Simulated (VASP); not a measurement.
These are r2SCAN meta-GGA, VASP's PBE PAW potentials (set 64) (plane waves; VASP) values and carry that method's errors.

A VASP calculation is set up with these files.

### KPOINTS
```
Automatic mesh
0
gamma
  8 8 6
0.5 0.5 0.5
```

**INCAR**
```
SYSTEM = TiAl
PREC = Accurate
ENCUT = 300
EDIFF = 1E-6
NELM = 100
ALGO = Normal
LREAL = .FALSE.
LASPH = .TRUE.
ISMEAR = -1
SIGMA = 0.136
METAGGA = R2SCAN
LMIXTAU = .TRUE.
LMAXMIX = 4
LWAVE = .FALSE.
LCHARG = .FALSE.
ISIF = 2
```

### POSCAR
```
TiAl
1
    2.7413240000     0.0000000000     0.0000000000
    0.0000000000     2.7413240000     0.0000000000
    0.0000000000     0.0000000000     3.9659790000
Ti Al
1 1
Direct
  0.5000000000   0.5000000000   0.5000000000
  0.0000000000   0.0000000000   0.0000000000
```

POTCAR, in this order: Ti_sv Al (PBE.64 set). Program: vasp_std.

What VASP printed:

File OUTCAR:
```
 ion  position               nearest neighbor table
   1  0.500  0.500  0.500-   2 2.77   2 2.77   2 2.77   2 2.77   2 2.77   2 2.77   2 2.77   2 2.77
  LATTYP: Found a simple tetragonal cell.
 ALAT       =     2.7413240000
 C/A-ratio  =     1.4467385103
 Subroutine PRICEL returns:
 Original cell was already a primitive cell.
 Subroutine GETGRP returns: Found 16 space group operations
The static configuration has the point symmetry D_4h.
The dynamic configuration has the point symmetry D_4h.
 Subroutine INISYM returns: Found 16 space group operations
 Subroutine IBZKPT returns following result:
 Found     30 irreducible k-points:

 Following reciprocal coordinates:
            Coordinates               Weight
  0.062500  0.062500  0.083333      8.000000
  0.187500  0.062500  0.083333     16.000000
  0.312500  0.062500  0.083333     16.000000
  0.437500  0.062500  0.083333     16.000000
  0.187500  0.187500  0.083333      8.000000
  0.312500  0.187500  0.083333     16.000000
  0.437500  0.187500  0.083333     16.000000
  0.312500  0.312500  0.083333      8.000000
  0.437500  0.312500  0.083333     16.000000
...
```

**OSZICAR**
```
       N       E                     dE             d eps       ncg     rms          rms(c)
DAV:   1     0.702008359451E+02    0.70201E+02   -0.61216E+03   666   0.102E+03
DAV:   2    -0.154420003981E+02   -0.85643E+02   -0.83406E+02   675   0.299E+02
DAV:   3    -0.245593898120E+02   -0.91174E+01   -0.89254E+01  1215   0.841E+01
DAV:   4    -0.250883264536E+02   -0.52894E+00   -0.52471E+00   819   0.180E+01
DAV:   5    -0.251076239036E+02   -0.19297E-01   -0.19287E-01   960   0.317E+00    0.123E+01
DAV:   6    -0.209387634230E+02    0.41689E+01   -0.13814E+01   921   0.547E+01    0.312E+00
DAV:   7    -0.203399352180E+02    0.59883E+00   -0.15397E+00   779   0.153E+01    0.215E+00
DAV:   8    -0.204360569078E+02   -0.96122E-01   -0.57274E-01   755   0.694E+00    0.132E+00
DAV:   9    -0.205177234248E+02   -0.81667E-01   -0.49925E-02   779   0.248E+00    0.569E-01
DAV:  10    -0.205431048842E+02   -0.25381E-01   -0.10989E-01   682   0.435E+00    0.197E-01
DAV:  11    -0.205560070527E+02   -0.12902E-01   -0.14667E-02   696   0.150E+00    0.105E-01
DAV:  12    -0.205563060446E+02   -0.29899E-03   -0.33361E-04   773   0.222E-01    0.420E-02
DAV:  13    -0.205562747609E+02    0.31284E-04   -0.15565E-04   780   0.170E-01    0.153E-02
DAV:  14    -0.205563073454E+02   -0.32584E-04   -0.81732E-05   691   0.117E-01    0.573E-03
DAV:  15    -0.205563145209E+02   -0.71755E-05   -0.12239E-05   720   0.386E-02    0.342E-03
DAV:  16    -0.205563158367E+02   -0.13159E-05   -0.27510E-06   700   0.205E-02    0.241E-03
DAV:  17    -0.205563162075E+02   -0.37075E-06   -0.13231E-06   370   0.154E-02
   1 F= -.20556316E+02 E0= -.20512129E+02  d E =-.883745E-01
```

OUTCAR:
```
------------------------ aborting loop because EDIFF is reached ----------------------------------------
  FORCE on cell =-STRESS in cart. coord.  units (eV):
  Direction    XX          YY          ZZ          XY          YZ          ZX
  --------------------------------------------------------------------------------------
  Total        1.9579910      1.9579910      2.0645457      0.0000000     -0.0000000      0.0000000
  in kB      105.2567932    105.2567932    110.9849119      0.0000000     -0.0000000      0.0000000
  external PRESSURE =     107.1661661 kB  Pullay stress =       0.0000000 kB
  volume of cell :       29.80
      direct lattice vectors                 reciprocal lattice vectors
     2.741324000  0.000000000  0.000000000     0.364787234  0.000000000  0.000000000
     0.000000000  2.741324000  0.000000000     0.000000000  0.364787234  0.000000000
     0.000000000  0.000000000  3.965979000     0.000000000  0.000000000  0.252144552
 POSITION                                       TOTAL-FORCE (eV/Angst)
 -----------------------------------------------------------------------------------
      1.37066      1.37066      1.98299         0.000000      0.000000      0.000000
      0.00000      0.00000      0.00000         0.000000      0.000000      0.000000
 -----------------------------------------------------------------------------------
    total drift:                                0.000000      0.000000      0.000000
  FREE ENERGIE OF THE ION-ELECTRON SYSTEM (eV)
  ---------------------------------------------------
  free  energy   TOTEN  =       -20.5563162075 eV

  energy  without entropy=      -20.4679416694  energy(sigma->0) =      -20.51212894
```
(Selected blocks of OUTCAR.)

File OUTCAR:
```
 val. band max:        9.2299592097   @ k =   0.1875   0.0625   0.2500

 cond. band min:       9.3343699234   @ k =   0.4375   0.1875   0.4167


 Fermi energy:         9.3077939176

 k-point     1 :       0.0625    0.0625    0.0833
  band No.  band energies     occupation
      1     -49.4762      2.00000
      2     -24.8837      2.00000
      3     -24.3593      2.00000
      4     -24.3560      2.00000
      5      -0.4770      2.00000
      6       6.9156      2.00000
      7       8.2651      1.99906
      8       8.8866      1.91351
      9      11.6866      0.00000
     10      12.1189      0.00000
     11      13.1353      0.00000

 k-point     2 :       0.1875    0.0625    0.0833
  band No.  band energies     occupation
      1     -49.4527      2.00000
      2     -24.8609      2.00000
      3     -24.5406      2.00000
      4     -24.3414      2.00000
      5       0.1943      2.00000
      6       7.3217      2.00000
      7       8.4150      1.99719
      8       8.5724      1.99107
      9      11.5871      0.00000
     10      12.5159      0.00000
     11      12.7611      0.00000

 k-point     3 :       0.3125    0.0625    0.0833
  band No.  band energies     occupation
      1     -49.4191      2.00000
      2     -24.8284      2.00000
      3     -24.7932      2.00000
      4     -24.3183      2.00000
      5       1.4812      2.00000
      6       7.4602      2.00000
      7       7.6095      1.99999
      8       8.6432      1.98502
      9      11.7455      0.00000
     10      11.8562      0.00000
     11      13.2069      0.00000

 k-point     4 :       0.4375    0.0625    0.0833
  band No.  band energies     occupation
      1     -49.3952      2.00000
      2     -24.9683      2.00000
      3     -24.8055      2.00000
      4     -24.3020      2.00000
      5       3.2919      2.00000
      6       5.4658      2.00000
      7       7.4011      2.00000
      8       8.9890      1.82489
      9      11.3558      0.00000
...
```

At this cut-off the stress carries a Pulay error, which pulls relaxed volumes low.

The structure comes from a computed database's TiAl entry; how it stands against other phases isn't given here. The cell was scaled from that entry's and not relaxed at this level; it is compressed, hence the large positive pressure. The run is one of a series of settings (GGA removed, LMIXTAU = .TRUE., METAGGA = R2SCAN against the base run), some of them coarse on purpose. The electron count is odd and the run is not spin-polarised, which forces a metal.
